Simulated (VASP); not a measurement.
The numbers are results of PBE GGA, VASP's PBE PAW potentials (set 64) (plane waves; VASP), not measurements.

Input for VASP

### KPOINTS
```
Automatic mesh
0
Gamma
9 6 1
0 0 0
```

### POSCAR
```
HfN(110) slab
1
    3.2062957394     0.0000000000     0.0000000000
    0.0000000000     4.5343864245     0.0000000000
    0.0000000000     0.0000000000    24.6666287743
Hf N
6 6
Direct
  0.0000000000   0.0000000000   0.3409477913
  0.5000000000   0.5000000000   0.3988011203
  0.0000000000   0.0000000000   0.4663279418
  0.5000000000   0.5000000000   0.5336720582
  0.0000000000   0.0000000000   0.6011988797
  0.5000000000   0.5000000000   0.6590522087
  0.5000000000   0.0000000000   0.4013801637
  0.0000000000   0.5000000000   0.3407668691
  0.5000000000   0.0000000000   0.5322929757
  0.0000000000   0.5000000000   0.4677070243
  0.5000000000   0.0000000000   0.6592331309
  0.0000000000   0.5000000000   0.5986198363
```

**INCAR**
```
NELM=100   # most electronic steps
NELMIN=4
LMAXMIX=6
LASPH=T
LDIPOL=T
LCHARG=F
ENCUT=450
ISMEAR=1   # Methfessel-Paxton
SIGMA=0.1   # width (eV)
DIPOL=0.5 0.5 0.5
LREAL=F   # projection in real space or not
PREC=Normal
EDIFF=1E-6
SYSTEM=HfN(110) slab
LVHAR=T
LORBIT=11
GGA=PE
IDIPOL=3
ALGO=Normal   # blocked Davidson
LWAVE=F
```

POTCAR, in this order: Hf_pv N (PBE.64 set). Program: vasp_std. Read from the step before: WAVECAR.

Unless said otherwise, spin-orbit coupling is left out, though it shifts the bands of the heavy elements here.

Estimate the energy per atom (σ→0), band gap (on the k-mesh).

| Property | Value |
|---|---|
| energy per atom (σ→0) | -10.486 eV/atom |
| band gap (on the k-mesh) | none (metal, semimetal or under 0.01 eV) |

**OSZICAR**
```
       N       E                     dE             d eps       ncg     rms          rms(c)
DAV:   1    -0.125830124444E+03   -0.12583E+03   -0.85365E-03  2754   0.354E-01    0.370E-01
DAV:   2    -0.125830348741E+03   -0.22430E-03   -0.31581E-02  2862   0.714E-01    0.542E-01
DAV:   3    -0.125828781250E+03    0.15675E-02   -0.73053E-03  2952   0.348E-01    0.109E-01
DAV:   4    -0.125828793751E+03   -0.12501E-04   -0.15895E-04  2668   0.383E-02    0.678E-02
DAV:   5    -0.125828783069E+03    0.10683E-04   -0.41827E-05  2456   0.299E-02    0.348E-02
DAV:   6    -0.125828783708E+03   -0.63965E-06   -0.67160E-06  2496   0.118E-02
   1 F= -.12582878E+03 E0= -.12582839E+03  d E =-.118948E-02
```

The cell is a thin slab with vacuum, built from HfN (rock salt): (110) face.
